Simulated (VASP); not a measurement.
A convergence study with VASP on WSi$_{2}$ (MoSi2 type): a few settings are varied, all else stays as given below, so the limit is that of these other settings. The cell's lengths are 1 % over those of the tabulated start and one atom is moved, so it is off equilibrium.

```
WSi2
1.0
   -1.62105     1.62105     3.95415
    1.62105    -1.62105     3.95415
    1.62105     1.62105    -3.95415
Si W
2 1
Cartesian
  0.00000   0.00000   5.25902
  0.00000   0.00000   2.64928
  0.06060   0.00000   0.00000
```

Method: PBE GGA, VASP's PBE PAW potentials (set 64) (plane waves; VASP 6.6.1). The last row used: LREAL = Auto, 600 eV cut-off, 11×11×11 Γ-centred mesh, first-order Methfessel-Paxton smearing of 0.10 eV, potentials Si W_sv.

Unless said otherwise, spin-orbit coupling is left out, though it shifts the bands of the heavy elements here.

```json
[
 {"setting": "ENCUT = 300, LREAL = .FALSE., PREC = Normal", "E (eV/atom)": "-8.2580", "pressure (GPa)": "-2.96", "largest force (eV/Å)": "0.585", "plane waves": "511"},
 {"setting": "ENCUT = 400, LREAL = .FALSE., PREC = Normal", "E (eV/atom)": "-8.2633", "pressure (GPa)": "-2.48", "largest force (eV/Å)": "0.582", "plane waves": "779"},
 {"setting": "ENCUT = 500, LREAL = .FALSE., PREC = Normal", "E (eV/atom)": "-8.2635", "pressure (GPa)": "-2.46", "largest force (eV/Å)": "0.582", "plane waves": "1071"},
 {"setting": "ENCUT = 600, LREAL = .FALSE., PREC = Normal", "E (eV/atom)": "-8.2636", "pressure (GPa)": "-2.43", "largest force (eV/Å)": "0.582", "plane waves": "1416"},
 {"setting": "ENCUT = 300, LREAL = .FALSE., PREC = Accurate", "E (eV/atom)": "-8.2580", "pressure (GPa)": "-2.96", "largest force (eV/Å)": "0.585", "plane waves": "511"},
 {"setting": "ENCUT = 400, LREAL = .FALSE., PREC = Accurate", "E (eV/atom)": "-8.2633", "pressure (GPa)": "-2.48", "largest force (eV/Å)": "0.582", "plane waves": "779"},
 {"setting": "ENCUT = 500, LREAL = .FALSE., PREC = Accurate", "E (eV/atom)": "-8.2635", "pressure (GPa)": "-2.46", "largest force (eV/Å)": "0.582", "plane waves": "1071"},
 {"setting": "ENCUT = 600, LREAL = .FALSE., PREC = Accurate", "E (eV/atom)": "-8.2636", "pressure (GPa)": "-2.43", "largest force (eV/Å)": "0.582", "plane waves": "1416"},
 {"setting": "ENCUT = 300, LREAL = Auto, PREC = Normal", "E (eV/atom)": "-8.2589", "pressure (GPa)": "-2.97", "largest force (eV/Å)": "0.585", "plane waves": "511"},
 {"setting": "ENCUT = 400, LREAL = Auto, PREC = Normal", "E (eV/atom)": "-8.2636", "pressure (GPa)": "___", "largest force (eV/Å)": "___", "plane waves": "779"},
 {"setting": "ENCUT = 500, LREAL = Auto, PREC = Normal", "E (eV/atom)": "-8.2635", "pressure (GPa)": "___", "largest force (eV/Å)": "0.585", "plane waves": "1071"},
 {"setting": "ENCUT = 600, LREAL = Auto, PREC = Normal", "E (eV/atom)": "-8.2635", "pressure (GPa)": "-2.40", "largest force (eV/Å)": "0.587", "plane waves": "1416"},
 {"setting": "ENCUT = 300, LREAL = Auto, PREC = Accurate", "E (eV/atom)": "-8.2581", "pressure (GPa)": "-2.96", "largest force (eV/Å)": "0.584", "plane waves": "511"},
 {"setting": "ENCUT = 400, LREAL = Auto, PREC = Accurate", "E (eV/atom)": "-8.2637", "pressure (GPa)": "-2.47", "largest force (eV/Å)": "0.582", "plane waves": "779"},
 {"setting": "ENCUT = 500, LREAL = Auto, PREC = Accurate", "E (eV/atom)": "-8.2640", "pressure (GPa)": "-2.46", "largest force (eV/Å)": "0.582", "plane waves": "1071"},
 {"setting": "ENCUT = 600, LREAL = Auto, PREC = Accurate", "E (eV/atom)": "-8.2638", "pressure (GPa)": "-2.42", "largest force (eV/Å)": "0.579", "plane waves": "1416"}
]
```

Problem. What belongs in the gaps?

Solution. 
- ENCUT = 400, LREAL = Auto, PREC = Normal, pressure (GPa): -2.49
- ENCUT = 400, LREAL = Auto, PREC = Normal, largest force (eV/Å): 0.581
- ENCUT = 500, LREAL = Auto, PREC = Normal, pressure (GPa): -2.41

Left out are rungs that failed or repeat a setting and relaxations that didn't move; long series are thinned to 24 rows.

The compound is WSi2 in the MoSi2 type structure. The cell was not relaxed at this level, it is distorted from the ideal structure.
